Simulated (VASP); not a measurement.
**CdS in VASP: how settings move the PBE single point**

The PBE single point of zincblende CdS, under +4.0 % equal strain in all directions is repeated with altered inputs. Which of them can be trusted?

Code: VASP 6.6.1. PAW datasets, plane waves. No spin polarisation and no zero-point or thermal motion.

**1. The cell**

The cell comes from an earlier relaxation with r2SCAN in another program.

Space group F-43m (No. 216), cubic; a = 6.114 Å in the conventional setting, 28.56 Å³ an atom. Around Cd lie 4 S at 2.65 Å; around S lie 4 Cd at 2.65 Å.

The structure in full:

```
CELL_PARAMETERS angstrom
0.00000 3.05678 3.05678
3.05678 0.00000 3.05678
3.05678 3.05678 0.00000
ATOMIC_POSITIONS crystal
Cd 0.00000 0.00000 0.00000
S 0.25000 0.25000 0.25000
```

**2. Baseline**

INCAR reads:

```
ENCUT = 520.000000
SIGMA = 0.020000
EDIFF = 1.00e-07
GGA = PE
PREC = Accurate
IBRION = -1
ISIF = 2
ISMEAR = -1
NBANDS = 16
NELM = 120
NSW = 0
LASPH = .TRUE.
LCHARG = .TRUE.
LELF = .TRUE.
LWAVE = .FALSE.
LREAL = .FALSE.
```

KPOINTS reads:

```
KPOINTS created by Atomic Simulation Environment
0
Gamma
8 8 8
0 0 0
```

POSCAR reads:

```
Cd S
 1.0000000000000000
     0.0000000000000000    3.0567834368000000    3.0567834368000000
     3.0567834368000000    0.0000000000000000    3.0567834368000000
     3.0567834368000000    3.0567834368000000    0.0000000000000000
 Cd  S
   1   1
Cartesian
  0.0000000000000000  0.0000000000000000  0.0000000000000000
  1.5283917183999998  1.5283917183999998  1.5283917183999998
```

A file KPOINTS_OPT adds named points for the levels; it doesn't enter the self-consistent loop.

Potentials: the recommended PBE PAW datasets, 18 valence electrons.

On the command line:

```bash
mpirun -np 1 vasp_std
```

The closing lines of the self-consistent loop in OSZICAR:

```text
DAV:  12    -0.608591913247E+01    0.39147E-05   -0.10178E-05  1144   0.301E-02    0.589E-03
DAV:  13    -0.608592043837E+01   -0.13059E-05   -0.24003E-06  1152   0.954E-03    0.862E-03
DAV:  14    -0.608592036082E+01    0.77552E-07   -0.13515E-07  1208   0.380E-03
   1 F= -.60859204E+01 E0= -.60859204E+01  d E =-.299853E-10
```

Wall time 16 s (1 MPI rank of Intel Xeon Platinum 8488C, shared host); peak memory 0.18 GiB.

It gives: energy (σ→0) -6.0859 eV, pressure -3.82 GPa, gap on the mesh 0.83 eV.

**3. Variant 1**

INCAR, as its differences from that of step 2:

```diff
@@ -12,5 +12,6 @@
 LASPH = .TRUE.
-LCHARG = .TRUE.
-LELF = .TRUE.
+LCHARG = .FALSE.
 LWAVE = .FALSE.
 LREAL = .FALSE.
+IMIX = 1
+AMIX = 0.1
```

KPOINTS is that of step 2.

POSCAR is that of step 2.

On the command line:

```bash
mpirun -np 1 vasp_std
```

Standard output, without the iteration lines:

```text
POSCAR found type information on POSCAR CdS
 POSCAR found :  2 types and       2 ions
 LDA part: xc-table for (Slater+PW92), standard interpolation
 POSCAR, INCAR and KPOINTS ok, starting setup
 FFT: planning ... GRIDC
 FFT: planning ... GRID_SOFT
 FFT: planning ... GRID
 WAVECAR not read
 entering main loop
```

OSZICAR, shortened:

```text
N       E                     dE             d eps       ncg     rms          rms(c)
DAV:   1     0.111678396268E+03    0.11168E+03   -0.88889E+03   928   0.101E+03
DAV:   2    -0.196967858616E+01   -0.11365E+03   -0.10673E+03  1128   0.253E+02
DAV:   3    -0.663854570428E+01   -0.46689E+01   -0.46589E+01  1144   0.529E+01
DAV:   4    -0.666853687035E+01   -0.29991E-01   -0.29988E-01  1208   0.421E+00
DAV:   5    -0.666896602303E+01   -0.42915E-03   -0.42914E-03  1144   0.471E-01    0.607E+00
DAV:   6    -0.645268132618E+01    0.21628E+00   -0.58380E-02  1384   0.265E+00    0.574E+00
DAV:   7    -0.631713467925E+01    0.13555E+00   -0.49366E-02  1216   0.196E+00    0.540E+00
DAV:   8    -0.623280251239E+01    0.84332E-01   -0.29034E-02  1248   0.141E+00    0.508E+00
DAV:   9    -0.617984686196E+01    0.52956E-01   -0.15905E-02  1160   0.103E+00    0.473E+00
DAV:  10    -0.614635907901E+01    0.33488E-01   -0.10248E-02  1216   0.782E-01    0.439E+00
[... 56 lines left out ...]
DAV:  67    -0.608591805945E+01   -0.35411E-06   -0.21594E-08   888   0.971E-04    0.811E-03
DAV:  68    -0.608591836705E+01   -0.30760E-06   -0.18609E-08   840   0.894E-04    0.734E-03
DAV:  69    -0.608591863408E+01   -0.26704E-06   -0.16071E-08   872   0.823E-04    0.664E-03
DAV:  70    -0.608591886584E+01   -0.23176E-06   -0.13861E-08   840   0.759E-04    0.602E-03
DAV:  71    -0.608591906692E+01   -0.20107E-06   -0.11970E-08   880   0.699E-04    0.546E-03
DAV:  72    -0.608591924134E+01   -0.17443E-06   -0.10330E-08   832   0.644E-04    0.496E-03
DAV:  73    -0.608591939258E+01   -0.15124E-06   -0.89254E-09   808   0.594E-04    0.451E-03
DAV:  74    -0.608591952366E+01   -0.13108E-06   -0.77046E-09   808   0.548E-04    0.410E-03
DAV:  75    -0.608591963732E+01   -0.11366E-06   -0.66654E-09   712   0.505E-04    0.374E-03
DAV:  76    -0.608591973572E+01   -0.98398E-07   -0.57590E-09   744   0.467E-04
   1 F= -.60859197E+01 E0= -.60859197E+01  d E =-.300664E-10
```

Parts of OUTCAR:

```text
k-points           NKPTS =     29   k-points in BZ     NKDIM =     29   number of bands    NBANDS=     16

   NELECT =      18.0000    total number of electrons

   dimension x,y,z NGX =    32 NGY =   32 NGZ =   32
   dimension x,y,z NGXF=    64 NGYF=   64 NGZF=   64

  energy-cutoff  :      520.00
  volume of cell :       57.12
      direct lattice vectors                 reciprocal lattice vectors
     0.000000000  3.056783437  3.056783437    -0.163570632  0.163570632  0.163570632
     3.056783437  0.000000000  3.056783437     0.163570632 -0.163570632  0.163570632
     3.056783437  3.056783437  0.000000000     0.163570632  0.163570632 -0.163570632

 k-points in reciprocal lattice and weights: KPOINTS created by Atomic Simulation Env
   0.00000000  0.00000000  0.00000000       0.002
   0.12500000  0.00000000  0.00000000       0.016
   0.25000000  0.00000000  0.00000000       0.016
   0.37500000  0.00000000  0.00000000       0.016
   0.50000000  0.00000000  0.00000000       0.008
   0.12500000  0.12500000  0.00000000       0.012
   0.25000000  0.12500000  0.00000000       0.047
   0.37500000  0.12500000  0.00000000       0.047
[... 21 more k-points ...]

 E-fermi :   0.5963

 k-point     1 :       0.0000    0.0000    0.0000
  band No.  band energies     occupation
      1     -11.3924      2.00000
      2      -7.1184      2.00000
      3      -7.1184      2.00000
      4      -7.1184      2.00000
      5      -6.8061      2.00000
      6      -6.8061      2.00000
      7       0.2175      2.00000
      8       0.2175      2.00000
      9       0.2175      2.00000
     10       1.0473      0.00000
     11       6.7408      0.00000
     12       6.7408      0.00000
     13       6.7408      0.00000
     14      10.8757      0.00000
     15      11.4596      0.00000
     16      11.4596      0.00000

 k-point     2 :       0.1250    0.0000    0.0000
  band No.  band energies     occupation
      1     -11.3476      2.00000
      2      -7.1032      2.00000
      3      -7.1032      2.00000
      4      -7.0719      2.00000
      5      -6.8065      2.00000
      6      -6.8065      2.00000
      7      -0.7277      2.00000
      8       0.1256      2.00000
      9       0.1256      2.00000
     10       1.8762      0.00000
     11       6.4471      0.00000
     12       6.9058      0.00000
     13       6.9058      0.00000
     14      10.9158      0.00000
     15      10.9158      0.00000
     16      11.5453      0.00000

 k-point     3 :       0.2500    0.0000    0.0000
  band No.  band energies     occupation
      1     -11.2392      2.00000
      2      -7.0705      2.00000
      3      -7.0705      2.00000
      4      -6.9204      2.00000
      5      -6.8027      2.00000
      6      -6.8027      2.00000
      7      -1.9622      2.00000
      8      -0.0830      2.00000
      9      -0.0830      2.00000
     10       2.6687      0.00000
     11       6.3307      0.00000
     12       7.1711      0.00000
     13       7.1711      0.00000
     14      10.6881      0.00000
     15      10.6881      0.00000
     16      11.1724      0.00000

[... the tables of k-points 4 to 29 left out ...]

  Total       -1.3624135     -1.3624135     -1.3624135      0.0000000      0.0000000      0.0000000
  in kB      -38.2116243    -38.2116243    -38.2116243      0.0000000      0.0000000      0.0000000
  external PRESSURE =     -38.2116243 kB  Pullay stress =       0.0000000 kB

 POSITION                                       TOTAL-FORCE (eV/Angst)
 -----------------------------------------------------------------------------------
      0.00000      0.00000      0.00000        -0.000000     -0.000000     -0.000000
      1.52839      1.52839      1.52839         0.000000      0.000000      0.000000
 -----------------------------------------------------------------------------------
    total drift:                               -0.000001     -0.000001     -0.000000

  FREE ENERGIE OF THE ION-ELECTRON SYSTEM (eV)
  ---------------------------------------------------
  free  energy   TOTEN  =        -6.0859197357 eV

  energy  without entropy=       -6.0859197357  energy(sigma->0) =       -6.08591974
```

It took 98 s on 1 MPI rank of Intel Xeon Platinum 8488C, shared host; peak memory 0.18 GiB.

Changed: IMIX = 1, AMIX = 0.1. VASP runs to the end. Against the reference the energy moves by less than 0.1 meV/atom. These tags change the road and not the goal, and the results agree.

**4. Variant 2**

INCAR reads:

```
ENCUT = 520.000000
EDIFF = 1.00e-07
GGA = PE
PREC = Accurate
IBRION = -1
ISIF = 2
NBANDS = 16
NELM = 120
NSW = 0
LASPH = .TRUE.
LCHARG = .FALSE.
LWAVE = .FALSE.
LREAL = .FALSE.
ISMEAR = 1
SIGMA = 0.2
ALGO = VeryFast
```

KPOINTS is that of step 2.

POSCAR is that of step 2.

On the command line:

```bash
mpirun -np 1 vasp_std
```

Standard output, without the iteration lines:

```text
POSCAR found type information on POSCAR CdS
 POSCAR found :  2 types and       2 ions
 LDA part: xc-table for (Slater+PW92), standard interpolation
 POSCAR, INCAR and KPOINTS ok, starting setup
 FFT: planning ... GRIDC
 FFT: planning ... GRID_SOFT
 FFT: planning ... GRID
 WAVECAR not read
 entering main loop
```

OSZICAR:

```text
N       E                     dE             d eps       ncg     rms          rms(c)
RMM:   1     0.188953288006E+03    0.18895E+03   -0.55064E+03   464   0.813E+02
RMM:   2     0.404127033044E+02   -0.14854E+03   -0.14011E+03   464   0.205E+02
RMM:   3     0.371721422270E+00   -0.40041E+02   -0.30593E+02   464   0.981E+01
RMM:   4    -0.550125312151E+01   -0.58730E+01   -0.44862E+01   464   0.396E+01
RMM:   5    -0.647562389934E+01   -0.97437E+00   -0.70356E+00   464   0.164E+01
RMM:   6    -0.663096891853E+01   -0.15535E+00   -0.12528E+00   464   0.691E+00
RMM:   7    -0.665955530263E+01   -0.28586E-01   -0.25896E-01   464   0.335E+00
RMM:   8    -0.666598595129E+01   -0.64306E-02   -0.60328E-02   464   0.170E+00
RMM:   9    -0.666751178772E+01   -0.15258E-02   -0.14571E-02  1149   0.879E-01
RMM:  10    -0.666803927596E+01   -0.52749E-03   -0.50956E-03  1148   0.503E-01
RMM:  11    -0.666811862394E+01   -0.79348E-04   -0.69221E-04  1179   0.204E-01
RMM:  12    -0.666814410864E+01   -0.25485E-04   -0.24867E-04  1171   0.117E-01    0.606E+00
RMM:  13    -0.610874995988E+01    0.55939E+00   -0.82643E-01  1793   0.497E+00    0.520E+00
RMM:  14    -0.608567438034E+01    0.23076E-01   -0.32105E-02  1472   0.110E+00    0.265E+00
RMM:  15    -0.608450382093E+01    0.11706E-02   -0.82249E-03  1274   0.962E-01    0.174E-01
RMM:  16    -0.608491404183E+01   -0.41022E-03   -0.92835E-04  1073   0.257E-01    0.126E-01
RMM:  17    -0.608514199060E+01   -0.22795E-03   -0.20254E-04  1059   0.131E-01    0.504E-02
RMM:  18    -0.608518763015E+01   -0.45640E-04   -0.77587E-05  1082   0.649E-02    0.571E-03
RMM:  19    -0.608519160294E+01   -0.39728E-05   -0.11976E-05  1077   0.280E-02    0.741E-03
RMM:  20    -0.608519191101E+01   -0.30807E-06   -0.29711E-06  1100   0.148E-02    0.269E-03
RMM:  21    -0.608519205373E+01   -0.14273E-06   -0.71855E-07  1084   0.663E-03    0.131E-03
RMM:  22    -0.608519206165E+01   -0.79131E-08   -0.13918E-07   821   0.296E-03
   1 F= -.60851921E+01 E0= -.60857395E+01  d E =0.164221E-02
```

OUTCAR, selected sections:

```text
k-points           NKPTS =     29   k-points in BZ     NKDIM =     29   number of bands    NBANDS=     16

   NELECT =      18.0000    total number of electrons

   dimension x,y,z NGX =    32 NGY =   32 NGZ =   32
   dimension x,y,z NGXF=    64 NGYF=   64 NGZF=   64

  energy-cutoff  :      520.00
  volume of cell :       57.12
      direct lattice vectors                 reciprocal lattice vectors
     0.000000000  3.056783437  3.056783437    -0.163570632  0.163570632  0.163570632
     3.056783437  0.000000000  3.056783437     0.163570632 -0.163570632  0.163570632
     3.056783437  3.056783437  0.000000000     0.163570632  0.163570632 -0.163570632

 k-points in reciprocal lattice and weights: KPOINTS created by Atomic Simulation Env
   0.00000000  0.00000000  0.00000000       0.002
   0.12500000  0.00000000  0.00000000       0.016
   0.25000000  0.00000000  0.00000000       0.016
   0.37500000  0.00000000  0.00000000       0.016
   0.50000000  0.00000000  0.00000000       0.008
   0.12500000  0.12500000  0.00000000       0.012
   0.25000000  0.12500000  0.00000000       0.047
   0.37500000  0.12500000  0.00000000       0.047
[... 21 more k-points ...]

 E-fermi :   0.2798

 k-point     1 :       0.0000    0.0000    0.0000
  band No.  band energies     occupation
      1     -11.3923      2.00000
      2      -7.1183      2.00000
      3      -7.1183      2.00000
      4      -7.1183      2.00000
      5      -6.8060      2.00000
      6      -6.8060      2.00000
      7       0.2176      1.49906
      8       0.2176      1.49906
      9       0.2176      1.49905
     10       1.0479     -0.00000
     11       6.7410      0.00000
     12       6.7410      0.00000
     13       6.7410      0.00000
     14      10.8765      0.00000
     15      11.4596      0.00000
     16      11.4596      0.00000

 k-point     2 :       0.1250    0.0000    0.0000
  band No.  band energies     occupation
      1     -11.3475      2.00000
      2      -7.1032      2.00000
      3      -7.1032      2.00000
      4      -7.0719      2.00000
      5      -6.8065      2.00000
      6      -6.8065      2.00000
      7      -0.7275      2.00000
      8       0.1257      1.96433
      9       0.1257      1.96433
     10       1.8767     -0.00000
     11       6.4473      0.00000
     12       6.9059      0.00000
     13       6.9059      0.00000
     14      10.9160      0.00000
     15      10.9160      0.00000
     16      11.5462      0.00000

 k-point     3 :       0.2500    0.0000    0.0000
  band No.  band energies     occupation
      1     -11.2391      2.00000
      2      -7.0705      2.00000
      3      -7.0705      2.00000
      4      -6.9203      2.00000
      5      -6.8026      2.00000
      6      -6.8026      2.00000
      7      -1.9620      2.00000
      8      -0.0829      2.02784
      9      -0.0829      2.02784
     10       2.6691     -0.00000
     11       6.3313      0.00000
     12       7.1712      0.00000
     13       7.1712      0.00000
     14      10.6883      0.00000
     15      10.6883      0.00000
     16      11.1739      0.00000

[... the tables of k-points 4 to 29 left out ...]

  Total       -1.3642957     -1.3642957     -1.3642957     -0.0000000      0.0000000      0.0000000
  in kB      -38.2644143    -38.2644143    -38.2644143     -0.0000000      0.0000000      0.0000000
  external PRESSURE =     -38.2644143 kB  Pullay stress =       0.0000000 kB

 POSITION                                       TOTAL-FORCE (eV/Angst)
 -----------------------------------------------------------------------------------
      0.00000      0.00000      0.00000        -0.000000     -0.000000     -0.000000
      1.52839      1.52839      1.52839         0.000000      0.000000      0.000000
 -----------------------------------------------------------------------------------
    total drift:                               -0.000001     -0.000001     -0.000000

  FREE ENERGIE OF THE ION-ELECTRON SYSTEM (eV)
  ---------------------------------------------------
  free  energy   TOTEN  =        -6.0851920616 eV

  energy  without entropy=       -6.0868342740  energy(sigma->0) =       -6.08573947
```

Run time: 24 s. Hardware: 1 MPI rank of Intel Xeon Platinum 8488C, shared host; peak memory 0.18 GiB.

Changed: ISMEAR = 1, SIGMA = 0.2, ALGO = VeryFast. VASP runs to the end. Against the reference the energy moves by +0.1 meV/atom. 

(Continued in part 2 of 2.)
